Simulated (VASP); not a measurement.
Input:

```
CELL_PARAMETERS angstrom
      1.84713    -3.19932     0.00000
      1.84713     3.19932     0.00000
      0.00000     0.00000     5.84513
ATOMIC_POSITIONS crystal
  Tl 0.33333 0.66667 0.25000
  Tl 0.66667 0.33333 0.75000
```

Method: RPBE GGA, VASP's PBE PAW potentials (set 64) (plane waves; VASP). Numerical set-up: 520 eV cut-off, 12×12×7 Γ-centred mesh, first-order Methfessel-Paxton smearing of 0.10 eV, potentials Tl_d.

Q: The ions and cell shape at fixed volume are relaxed. Give the cell that the relaxation ends in.

A: 
```
CELL_PARAMETERS angstrom
      1.87777    -3.25239     0.00000
      1.87777     3.25239     0.00000
      0.00000     0.00000     5.65593
ATOMIC_POSITIONS crystal
  Tl 0.33333 0.66667 0.25000
  Tl 0.66667 0.33333 0.75000
```
Space group P6_3/mmc (194), at a tolerance of 0.03 Å.

Q: How much energy does the relaxation gain?

A: The energy (σ→0) changes by -4.9 meV/atom, in 5 ionic steps.

The compound is Tl in the hcp structure. This cell is one point of a volume scan, at 1.03 of the reference volume. Symmetry was kept, so distortions that lower it aren't found.
